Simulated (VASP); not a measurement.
The input files of a VASP run:

File KPOINTS:
```
Automatic mesh
0
Gamma
6 6 6
0 0 0
```

**INCAR**
```
SYSTEM = GaP
PREC = Accurate
ENCUT = 400
EDIFF = 1E-6
NELM = 40
ALGO = Normal
LREAL = .FALSE.
LASPH = .TRUE.
ISMEAR = 0
SIGMA = 0.05
GGA = PE
LMAXMIX = 4
LWAVE = .FALSE.
LCHARG = .FALSE.
ISIF = 2
```

### POSCAR
```
GaP
1
    0.0000000000     2.7795000000     2.7795000000
    2.7795000000     0.0000000000     2.7795000000
    2.7795000000     2.7795000000     0.0000000000
Ga P
1 2
Direct
  0.0000000000   0.0000000000   0.0000000000
  0.2500000000   0.2500000000   0.2500000000
  0.3000000000   0.3000000000   0.3000000000
```

POTCAR, in this order: Ga_d P (PBE.64 set). Program: vasp_std.

What VASP printed:

### standard output
```
 POSCAR found type information on POSCAR GaP
 POSCAR found :  2 types and       3 ions
 Reading from existing POTCAR
 Reading from existing POTCAR
 LDA part: xc-table for (Slater+PW92), standard interpolation

 -----------------------------------------------------------------------------
|                                                                             |
|           W    W    AA    RRRRR   N    N  II  N    N   GGGG   !!!           |
|           W    W   A  A   R    R  NN   N  II  NN   N  G    G  !!!           |
|           W    W  A    A  R    R  N N  N  II  N N  N  G       !!!           |
|           W WW W  AAAAAA  RRRRR   N  N N  II  N  N N  G  GGG   !            |
|           WW  WW  A    A  R   R   N   NN  II  N   NN  G    G                |
|           W    W  A    A  R    R  N    N  II  N    N   GGGG   !!!           |
|                                                                             |
|     The distance between some ions is very small. Please check the          |
|     nearest-neighbor list in the OUTCAR file.                               |
|     I HOPE YOU KNOW WHAT YOU ARE DOING!                                     |
|                                                                             |
 -----------------------------------------------------------------------------

 POSCAR, INCAR and KPOINTS ok, starting setup
 WAVECAR not read
 entering main loop
       N       E                     dE             d eps       ncg     rms          rms(c)
DAV:   1     0.572520345255E+03    0.57252E+03   -0.10445E+04   984   0.191E+03
DAV:   2     0.419848492375E+03   -0.15267E+03   -0.15007E+03  1198   0.358E+02
DAV:   3     0.396340186890E+03   -0.23508E+02   -0.23114E+02  1262   0.117E+02
DAV:   4     0.395293616620E+03   -0.10466E+01   -0.10458E+01  1375   0.282E+01
DAV:   5     0.395267901001E+03   -0.25716E-01   -0.25713E-01  1327   0.420E+00    0.902E+02
DAV:   6     0.409447470686E+03    0.14180E+02   -0.47294E+01  1687   0.184E+02    0.256E+02
DAV:   7     0.409094658497E+03   -0.35281E+00   -0.10864E+01  1135   0.237E+01    0.432E+01
DAV:   8     0.409178653546E+03    0.83995E-01   -0.10713E+00  1347   0.844E+00    0.235E+01
DAV:   9     0.409181349959E+03    0.26964E-02   -0.79592E-02  1552   0.518E+00    0.507E+00
DAV:  10     0.409180880839E+03   -0.46912E-03   -0.61244E-03  1220   0.892E-01    0.253E+00
DAV:  11     0.409180769185E+03   -0.11165E-03   -0.15227E-03  1653   0.567E-01    0.364E-01
DAV:  12     0.409180733307E+03   -0.35878E-04   -0.25570E-04  1363   0.143E-01    0.106E-01
DAV:  13     0.409180708025E+03   -0.25282E-04   -0.46986E-05  1393   0.779E-02    0.193E-01
DAV:  14     0.409180705828E+03   -0.21970E-05   -0.10242E-05  1530   0.442E-02    0.139E-02
DAV:  15     0.409180704872E+03   -0.95600E-06   -0.22234E-06  1207   0.109E-02
   1 F= 0.40918070E+03 E0= 0.40918158E+03  d E =-.174497E-02
```

OUTCAR:
```
------------------------ aborting loop because EDIFF is reached ----------------------------------------
  FORCE on cell =-STRESS in cart. coord.  units (eV):
  Direction    XX          YY          ZZ          XY          YZ          ZX
  --------------------------------------------------------------------------------------
  Total      234.8391653    234.8391653    234.8391653    236.9882941    236.9882941    236.9882941
  in kB     8760.9475385   8760.9475385   8760.9475385   8841.1232821   8841.1232821   8841.1232821
  external PRESSURE =    8760.9475385 kB  Pullay stress =       0.0000000 kB
  volume of cell :       42.95
      direct lattice vectors                 reciprocal lattice vectors
     0.000000000  2.779500000  2.779500000    -0.179888469  0.179888469  0.179888469
     2.779500000  0.000000000  2.779500000     0.179888469 -0.179888469  0.179888469
     2.779500000  2.779500000  0.000000000     0.179888469  0.179888469 -0.179888469
  FREE ENERGIE OF THE ION-ELECTRON SYSTEM (eV)
  ---------------------------------------------------
  free  energy   TOTEN  =       409.1807048721 eV

  energy  without entropy=      409.1824498381  energy(sigma->0) =      409.18157736
```
(Selected blocks of OUTCAR.)

Problem. Read the log: what went wrong, and how is it fixed?

Solution. The cause: one atom is typed twice, on or next to the same site. The run ends without an error. To mend it, correct POSCAR.
### POSCAR
```
GaP
1
    0.0000000000     2.7795000000     2.7795000000
    2.7795000000     0.0000000000     2.7795000000
    2.7795000000     2.7795000000     0.0000000000
Ga P
1 1
Direct
  0.0000000000   0.0000000000   0.0000000000
  0.2500000000   0.2500000000   0.2500000000
```
The mended run (PBE GGA, plane waves, VASP's PBE PAW potentials (set 64)) converges, and its OSZICAR ends with
```
   1 F= -.91029807E+01 E0= -.91029807E+01  d E =-.205243E-14
```

In the faulty run, the extra P atom makes the electron count odd (23), and without spin polarisation this forces a metal. The mended cell has 18 electrons and a gap.
